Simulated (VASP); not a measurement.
Level of theory: PBEsol GGA, VASP's PBE PAW potentials (set 64) (plane waves; VASP).

A VASP calculation is set up with these files.

### KPOINTS
```
kpoints
0
Gamma
  6 6 6
0 0 0
```

**POSCAR**
```
TlCl
1
    3.6169578965     0.0000000000     0.0000000000
    0.0000000000     3.6169578965     0.0000000000
    0.0000000000     0.0000000000     3.7676644755
Tl Cl
1 1
Direct
  0.0000000000   0.0000000000   0.0000000000
  0.5000000000   0.5000000000   0.5000000000
```

### INCAR
```
SYSTEM = TlCl
PREC = Accurate; ENCUT = 480; LREAL = F
LASPH = T
EDIFF = 1E-7; NELM = 100; ALGO = Normal
LMAXMIX = 4
ISMEAR = 0; SIGMA = 0.05
GGA = PS
ISIF = 2
LWAVE = F; LCHARG = F
```

POTCAR, in this order: Tl_d Cl (PBE.64 set). Program: vasp_std.

The resulting files:

OUTCAR:
```
 ion  position               nearest neighbor table
   1  0.000  0.000  0.000-   2 3.18   2 3.18   2 3.18   2 3.18   2 3.18   2 3.18   2 3.18   2 3.18
  LATTYP: Found a simple tetragonal cell.
 ALAT       =     3.6169578965
 C/A-ratio  =     1.0416666667
 Subroutine PRICEL returns:
 Original cell was already a primitive cell.
 Subroutine GETGRP returns: Found 16 space group operations
The static configuration has the point symmetry D_4h.
The dynamic configuration has the point symmetry D_4h.
 Subroutine INISYM returns: Found 16 space group operations
 Subroutine IBZKPT returns following result:
 Found     40 irreducible k-points:

 Following reciprocal coordinates:
            Coordinates               Weight
  0.000000  0.000000  0.000000      1.000000
  0.166667  0.000000  0.000000      4.000000
  0.333333  0.000000  0.000000      4.000000
  0.500000  0.000000  0.000000      2.000000
  0.166667  0.166667  0.000000      4.000000
  0.333333  0.166667  0.000000      8.000000
  0.500000  0.166667  0.000000      4.000000
  0.333333  0.333333  0.000000      4.000000
  0.500000  0.333333  0.000000      4.000000
  0.500000  0.500000  0.000000      1.000000
  0.000000  0.000000  0.166667      2.000000
  0.166667  0.000000  0.166667      8.000000
  0.333333  0.000000  0.166667      8.000000
  0.500000  0.000000  0.166667      4.000000
  0.166667  0.166667  0.166667      8.000000
  0.333333  0.166667  0.166667     16.000000
  0.500000  0.166667  0.166667      8.000000
  0.333333  0.333333  0.166667      8.000000
  0.500000  0.333333  0.166667      8.000000
  0.500000  0.500000  0.166667      2.000000
  0.000000  0.000000  0.333333      2.000000
  0.166667  0.000000  0.333333      8.000000
  0.333333  0.000000  0.333333      8.000000
  0.500000  0.000000  0.333333      4.000000
...
```

### OSZICAR
```
       N       E                     dE             d eps       ncg     rms          rms(c)
DAV:   1     0.949310960338E+02    0.94931E+02   -0.99068E+03  1176   0.120E+03
DAV:   2    -0.334566081221E+01   -0.98277E+02   -0.95605E+02  1426   0.254E+02
DAV:   3    -0.665966899731E+01   -0.33140E+01   -0.33096E+01  1240   0.435E+01
DAV:   4    -0.668234860198E+01   -0.22680E-01   -0.22679E-01  1366   0.432E+00
DAV:   5    -0.668264217383E+01   -0.29357E-03   -0.29357E-03  1312   0.463E-01    0.433E+00
DAV:   6    -0.644382871471E+01    0.23881E+00   -0.49571E-01  1270   0.472E+00    0.267E+00
DAV:   7    -0.642777255169E+01    0.16056E-01   -0.92935E-02  1222   0.185E+00    0.139E+00
DAV:   8    -0.642625645618E+01    0.15161E-02   -0.12345E-02  1204   0.941E-01    0.186E-01
DAV:   9    -0.642605097649E+01    0.20548E-03   -0.85123E-04  1306   0.215E-01    0.640E-02
DAV:  10    -0.642610823255E+01   -0.57256E-04   -0.19675E-04  1186   0.924E-02    0.202E-02
DAV:  11    -0.642610259696E+01    0.56356E-05   -0.19246E-05  1204   0.364E-02    0.107E-02
DAV:  12    -0.642610243034E+01    0.16662E-06   -0.22679E-06  1216   0.119E-02    0.368E-03
DAV:  13    -0.642610239567E+01    0.34669E-07   -0.12551E-07   746   0.343E-03
   1 F= -.64261024E+01 E0= -.64261024E+01  d E =-.351010E-16
```

File OUTCAR:
```
------------------------ aborting loop because EDIFF is reached ----------------------------------------
  FORCE on cell =-STRESS in cart. coord.  units (eV):
  Direction    XX          YY          ZZ          XY          YZ          ZX
  --------------------------------------------------------------------------------------
  Total        1.0369424      1.0369424      0.7122901      0.0000000      0.0000000     -0.0000000
  in kB       33.7059117     33.7059117     23.1530584      0.0000000      0.0000000     -0.0000000
  external PRESSURE =      30.1882939 kB  Pullay stress =       0.0000000 kB
  volume of cell :       49.29
      direct lattice vectors                 reciprocal lattice vectors
     3.616957897  0.000000000  0.000000000     0.276475433  0.000000000  0.000000000
     0.000000000  3.616957897  0.000000000     0.000000000  0.276475433  0.000000000
     0.000000000  0.000000000  3.767664476     0.000000000  0.000000000  0.265416416
  FREE ENERGIE OF THE ION-ELECTRON SYSTEM (eV)
  ---------------------------------------------------
  free  energy   TOTEN  =        -6.4261023957 eV

  energy  without entropy=       -6.4261023957  energy(sigma->0) =       -6.42610240
```
(Selected blocks of OUTCAR.)

The compound is TlCl in the CsCl type structure. This cell was strained or had an atom moved on purpose.
